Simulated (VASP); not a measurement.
# Ga4Sb3P (P-4m2) in VASP: single point with r2SCAN

Aim: the single point of Ga4Sb3P with r2SCAN.

Program: VASP 6.6.1. These are calculated values, not measurements. Logs are shortened: lines on timing, memory, paths and dates and some standing lists are left out, and cuts for length are marked.

**1. The cell of the first run**

The structure is tetragonal, space group P-4m2 (No. 115). The conventional cell has a = 4.220 Å, b = 4.220 Å, c = 11.907 Å, α = 90.00°, β = 90.00°, γ = 90.00°. P (site symmetry -4m2) has 4 Ga at 2.46 Å within 3.2 Å. Ga (site symmetry 2mm) has 2 P at 2.46 Å and 2 Sb at 2.63 Å within 3.2 Å. Ga (site symmetry 2mm) has 4 Sb at 2.62 to 2.63 Å within 3.5 Å. Sb (site symmetry 2mm) has 4 Ga at 2.62 to 2.63 Å within 3.5 Å. Within 3.5 Å of Sb (site symmetry -4m2) lie 4 Ga at 2.63 Å.

**2. Single point, r2SCAN**

POSCAR

```
Ga4Sb3P
1.0
    4.2200864849      0.0000000000      0.0000000000
    0.0000000000      4.2200864849      0.0000000000
    0.0000000000      0.0000000000     11.9068987183
P Ga Sb
1 4 3
Direct
    0.0000000000      0.0000000000      0.0000000000
    0.0000000000      0.5000000000      0.8935693439
    0.5000000000      0.0000000000      0.6314187747
    0.0000000000      0.5000000000      0.3685812253
    0.5000000000      0.0000000000      0.1064306561
    0.5000000000      0.5000000000      0.7623149264
    0.0000000000      0.0000000000      0.5000000000
    0.5000000000      0.5000000000      0.2376850736
```

INCAR.step1

```
PREC = Accurate
ENCUT = 550
ISMEAR = -1
SIGMA = 0.02
LREAL = F
LASPH = T
NELM = 120
NBANDS = 61
GGA = PE
ALGO = Normal
EDIFF = 1E-5
LWAVE = T
LCHARG = F
GGA_COMPAT = F
```

INCAR.step2

```
PREC = Accurate
ENCUT = 550
EDIFF = 1E-6
ISMEAR = -1
SIGMA = 0.02
LREAL = F
LASPH = T
NELM = 120
ALGO = Normal
ISIF = 2
LWAVE = F
LCHARG = F
METAGGA = R2SCAN
LMIXTAU = T
NBANDS = 61
ISTART = 1
GGA_COMPAT = F
```

KPOINTS

```
Automatic mesh
0
Gamma
  6 6 2
```

Potentials or basis: VASP PAW PBE potentials, release 64 (P, Ga_d, Sb_d_GW).

Launch:

```bash
cat potpaw_PBE.64/P/POTCAR potpaw_PBE.64/Ga_d/POTCAR potpaw_PBE.64/Sb_d_GW/POTCAR > POTCAR
cp INCAR.step1 INCAR
mpirun -np 1 vasp_std > vasp.out
cp INCAR.step2 INCAR
mpirun -np 1 vasp_std > vasp.out
```

OUTCAR:

```text
PREC = Accurate
   ENCUT = 550
   EDIFF = 1E-6
   ISMEAR = -1
   LREAL = F
   LASPH = T
   NELM = 120
   ISIF = 2
   METAGGA = R2SCAN
   ISTART = 1

 ion  position               nearest neighbor table
   1  0.000  0.000  0.000-   2 2.46   5 2.46   2 2.46   5 2.46
   2  0.000  0.500  0.894-   1 2.46   1 2.46   6 2.63   6 2.63
   3  0.500  0.000  0.631-   6 2.62   6 2.62   7 2.63   7 2.63
   4  0.000  0.500  0.369-   8 2.62   8 2.62   7 2.63   7 2.63
   5  0.500  0.000  0.106-   1 2.46   1 2.46   8 2.63   8 2.63
   6  0.500  0.500  0.762-   3 2.62   3 2.62   2 2.63   2 2.63
   7  0.000  0.000  0.500-   3 2.63   4 2.63   4 2.63   3 2.63
   8  0.500  0.500  0.238-   4 2.62   4 2.62   5 2.63   5 2.63

  LATTYP: Found a simple tetragonal cell.
 ALAT       =     4.2200864849
 C/A-ratio  =     2.8214821570

  Lattice vectors:

 A1 = (   4.2200864849,   0.0000000000,   0.0000000000)
 A2 = (   0.0000000000,   4.2200864849,   0.0000000000)
 A3 = (   0.0000000000,   0.0000000000,  11.9068987183)

Analysis of symmetry for initial positions (statically):
=====================================================================
 Subroutine PRICEL returns:
 Original cell was already a primitive cell.

 Routine SETGRP: Setting up the symmetry group for a
 simple tetragonal supercell.

 Subroutine GETGRP returns: Found  8 space group operations
 (whereof  8 operations were pure point group operations)
 out of a pool of 16 trial point group operations.

The static configuration has the point symmetry D_2d.

Analysis of symmetry for dynamics (positions and initial velocities):
=====================================================================
 Subroutine PRICEL returns:
 Original cell was already a primitive cell.

 Routine SETGRP: Setting up the symmetry group for a
 simple tetragonal supercell.

 Subroutine GETGRP returns: Found  8 space group operations
 (whereof  8 operations were pure point group operations)
 out of a pool of 16 trial point group operations.

The dynamic configuration has the point symmetry D_2d.

 Subroutine INISYM returns: Found  8 space group operations
 (whereof  8 operations are pure point group operations),
 and found     1 'primitive' translations

----------------------------------------------------------------------------------------

                                     Primitive cell

  volume of cell :     212.0515

  direct lattice vectors                    reciprocal lattice vectors
     4.220086485  0.000000000  0.000000000     0.236961968  0.000000000  0.000000000
     0.000000000  4.220086485  0.000000000     0.000000000  0.236961968  0.000000000
     0.000000000  0.000000000 11.906898718     0.000000000  0.000000000  0.083984925

  length of vectors
     4.220086485  4.220086485 11.906898718     0.236961968  0.236961968  0.083984925

  position of ions in fractional coordinates (direct lattice)
     0.000000000  0.000000000  0.000000000
     0.000000000  0.500000000  0.893569344
     0.500000000  0.000000000  0.631418775
     0.000000000  0.500000000  0.368581225
     0.500000000  0.000000000  0.106430656
     0.500000000  0.500000000  0.762314926
     0.000000000  0.000000000  0.500000000
     0.500000000  0.500000000  0.237685074

  ion indices of the primitive-cell ions
   primitive index   ion index
                 1           1
                 2           2
                 3           3
                 4           4
                 5           5
                 6           6
                 7           7
                 8           8

----------------------------------------------------------------------------------------

 KPOINTS: Automatic mesh

Automatic generation of k-mesh.
 Grid dimensions read from file:
 generate k-points for:    6    6    2

 Generating k-lattice:

  Cartesian coordinates                     Fractional coordinates (reciprocal lattice)
     0.039493661  0.000000000  0.000000000     0.166666667  0.000000000  0.000000000
     0.000000000  0.039493661  0.000000000     0.000000000  0.166666667  0.000000000
     0.000000000  0.000000000  0.041992463     0.000000000  0.000000000  0.500000000

  Length of vectors
     0.039493661  0.039493661  0.041992463

  Shift w.r.t. Gamma in fractional coordinates (k-lattice)
     0.000000000  0.000000000  0.000000000

 Subroutine IBZKPT returns following result:
 ===========================================

 Found     20 irreducible k-points:

 Following reciprocal coordinates:
            Coordinates               Weight
  0.000000  0.000000  0.000000      1.000000
  0.166667  0.000000  0.000000      4.000000
  0.333333  0.000000  0.000000      4.000000
  0.500000  0.000000  0.000000      2.000000
  0.166667  0.166667  0.000000      4.000000
  0.333333  0.166667  0.000000      8.000000
[... 12 lines left out ...]
  0.500000  0.333333  0.500000      4.000000
  0.500000  0.500000  0.500000      1.000000
   k-points           NKPTS =     20   k-points in BZ     NKDIM =     20   number of bands    NBANDS=     61
   number of dos      NEDOS =    301   number of ions     NIONS =      8
   total plane-waves  NPLWV =  98304
   dimension x,y,z NGX =    32 NGY =   32 NGZ =   96
   dimension x,y,z NGXF=    64 NGYF=   64 NGZF=  192
   ions per type =               1   4   3
   NGX,Y,Z   is equivalent  to a cutoff of  12.61, 12.61, 13.40 a.u.
   NGXF,Y,Z  is equivalent  to a cutoff of  25.21, 25.21, 26.81 a.u.
 SYSTEM =  unknown system
   PREC   = accura    normal or accurate (medium, high low for compatibility)
   ISTART =      1    job   : 0-new  1-cont  2-samecut
   ICHARG =      0    charge: 1-file 2-atom 10-const
   ISPIN  =      1    spin polarized calculation?
   LNONCOLLINEAR =      F non collinear calculations
   LSORBIT =      F    spin-orbit coupling
   LASPH  =      T    aspherical Exc in radial PAW
   ENCUT  =  550.0 eV  40.42 Ry    6.36 a.u.   8.07  8.07 22.77*2*pi/ulx,y,z
   NELM   =    120;   NELMIN=  2; NELMDL=  0     # of ELM steps
   EDIFF  = 0.1E-05   stopping-criterion for ELM
   LREAL  =      F    real-space projection
[... 7 lines left out ...]
   TEBEG  =    0.0;   TEEND  =   0.0 temperature during run
   PSTRESS=    0.0 pullay stress
   NELECT =     102.0000    total number of electrons
   NUPDOWN=      -1.0000    fix difference up-down
   EMIN   =  10.00;   EMAX   =-10.00  energy-range for DOS
   EFERMI =   0.00;   METHOD = LEGACY
   ISMEAR =    -1;   SIGMA  =   0.02  broadening in eV -4-tet -1-fermi 0-gaus
   EFERMI_NEDOS =   21; number of points for ismear=-14 and -15
   IALGO  =     38    algorithm
   IMIX   =      4    mixing-type and parameters
     AMIX     =   0.40;   BMIX     =  1.00
     AMIX_MAG =   1.60;   BMIX_MAG =  1.00
  volume/ion in A,a.u.               =      26.51       178.87
  Fermi-wavevector in a.u.,A,eV,Ry     =   1.282708  2.423966 22.386204  1.645340
  Thomas-Fermi vector in A             =   2.415004
   LORBIT       =      0    0 simple, 1 ext, 2 COOP (PROOUT), +10 PAW based schemes
   METAGGA = R2SCAN    functional components
   LHFCALC =     F    Hartree Fock is set to
   AEXX    =    0.0000 exact exchange contribution
   IVDW    =     0    specifies the selected vdW correction
   LEPSILON=     F    determine dielectric tensor
   LRPA    =     F    only Hartree local field effects (RPA)
 non-spin polarized calculation
  energy-cutoff  :      550.00
  volume of cell :      212.05
 maximum number of plane-waves:      6280
   NGX = 17   NGY = 17   NGZ = 45

 number of electron     101.9999961 magnetization

 Free energy of the ion-electron system (eV)
  ---------------------------------------------------
  ext. energy  EPLUGINS =         0.00000000
  ---------------------------------------------------
  free energy    TOTEN  =      -133.90866007 eV

  energy without entropy =     -133.90865947  energy(sigma->0) =     -133.90865977

 E-fermi :   4.1366     XC(G=0): -10.1796

 val. band max:        3.9225111553   @ k =   0.0000   0.0000   0.0000
 cond. band min:       4.3461203886   @ k =   0.0000   0.0000   0.0000
 fundamental gap:      0.4236092334
 Fermi energy:         4.1365789816

 k-point     1 :       0.0000    0.0000    0.0000
  band No.  band energies     occupation
      1     -25.5151      2.00000
      2     -25.5150      2.00000
      3     -25.5150      2.00000
      4     -25.4925      2.00000
      5     -25.4831      2.00000
      6     -25.4816      2.00000
[... 53 lines left out ...]
     60       7.1043      0.00000
     61       7.5246      0.00000

 k-point     2 :       0.1667    0.0000    0.0000
  band No.  band energies     occupation
      1     -25.5157      2.00000
      2     -25.5150      2.00000
      3     -25.5136      2.00000
      4     -25.4920      2.00000
      5     -25.4837      2.00000
      6     -25.4822      2.00000
[... 53 lines left out ...]
     60       7.6957      0.00000
     61       8.2567      0.00000

 k-point     3 :       0.3333    0.0000    0.0000
  band No.  band energies     occupation
      1     -25.5167      2.00000
      2     -25.5149      2.00000
      3     -25.5110      2.00000
      4     -25.4909      2.00000
      5     -25.4848      2.00000
      6     -25.4832      2.00000
[... 1077 lines left out ...]
     60       9.6128      0.00000
     61      10.3151      0.00000

 k-point    20 :       0.5000    0.5000    0.5000
  band No.  band energies     occupation
      1     -25.5175      2.00000
      2     -25.5175      2.00000
      3     -25.5035      2.00000
      4     -25.4884      2.00000
      5     -25.4865      2.00000
      6     -25.4835      2.00000
[... 53 lines left out ...]
     60      11.1315      0.00000
     61      11.1846      0.00000

------------------------ aborting loop because EDIFF is reached ----------------------------------------

  FORCE on cell =-STRESS in cart. coord.  units (eV):
  Direction    XX          YY          ZZ          XY          YZ          ZX
  --------------------------------------------------------------------------------------
  -------------------------------------------------------------------------------------
  Total       -0.0500926     -0.0500926      0.0031841      0.0000000     -0.0000000      0.0000000
  in kB       -0.3784800     -0.3784800      0.0240575      0.0000000     -0.0000000      0.0000000
  external PRESSURE =      -0.2443008 kB  Pullay stress =       0.0000000 kB

 VOLUME and BASIS-vectors are now :
 -----------------------------------------------------------------------------
  energy-cutoff  :      550.00
  volume of cell :      212.05
      direct lattice vectors                 reciprocal lattice vectors
     4.220086485  0.000000000  0.000000000     0.236961968  0.000000000  0.000000000
     0.000000000  4.220086485  0.000000000     0.000000000  0.236961968  0.000000000
     0.000000000  0.000000000 11.906898718     0.000000000  0.000000000  0.083984925

 POSITION                                       TOTAL-FORCE (eV/Angst)
 -----------------------------------------------------------------------------------
      0.00000      0.00000      0.00000         0.000000     -0.000000      0.000000
      0.00000      2.11004     10.63964         0.000000     -0.000000      0.014749
      2.11004      0.00000      7.51824         0.000000     -0.000000     -0.007010
      0.00000      2.11004      4.38866         0.000000     -0.000000      0.007010
      2.11004      0.00000      1.26726         0.000000     -0.000000     -0.014749
      2.11004      2.11004      9.07681        -0.000000      0.000000      0.003441
      0.00000      0.00000      5.95345         0.000000     -0.000000      0.000000
      2.11004      2.11004      2.83009         0.000000     -0.000000     -0.003441
 -----------------------------------------------------------------------------------
    total drift:                                0.000000      0.000000      0.000000

  FREE ENERGIE OF THE ION-ELECTRON SYSTEM (eV)
  ---------------------------------------------------
  free  energy   TOTEN  =      -133.9086600666 eV

  energy  without entropy=     -133.9086594720  energy(sigma->0) =     -133.90865977
```

Wall time 17 min (1 thread of Intel Xeon Platinum 8559C (Emerald Rapids), shared host); peak memory 0.5 GiB.

Results:

```yaml
Free_energy: -133.9087 eV
Pressure: 0.0 GPa
Largest_force: 0.015 eV/Å
Band_gap_on_the_k_mesh: 0.42 eV
```

Forces on the atoms (eV/Å):
```
P    0.000  0.000  0.000
Ga   0.000  0.000  0.015
Ga   0.000  0.000 -0.007
Ga   0.000  0.000  0.007
Ga   0.000  0.000 -0.015
Sb   0.000  0.000  0.003
Sb   0.000  0.000  0.000
Sb   0.000  0.000 -0.003
```

Levels at points of the mesh, in eV from the valence-band top:
```
           k point  band 48  band 49  band 50  band 51  band 52  band 53  band 54  band 55
(0.00, 0.00, 0.00)    -1.53    -0.17     0.00     0.00     0.42     0.83     1.60     1.66
(0.50, 0.00, 0.00)    -1.29    -1.06    -0.99    -0.95     0.45     1.06     2.16     2.76
(0.50, 0.50, 0.00)    -2.87    -2.79    -2.79    -2.66     1.24     1.24     1.34     1.62
(0.00, 0.00, 0.50)    -0.91    -0.91    -0.49    -0.49     0.74     1.16     1.96     1.96
(0.50, 0.00, 0.50)    -2.39    -1.03    -0.99    -0.98     1.11     1.96     2.05     2.22
(0.50, 0.50, 0.50)    -3.17    -3.17    -3.04    -2.95     2.17     2.17     2.36     2.38
```

Caveat: semilocal functionals underestimate gaps, and a narrow one can read as zero; the PAW data sets were made with another functional, which shifts forces and pressure a little; spin-orbit coupling is left out, which moves the levels of the heavy elements.
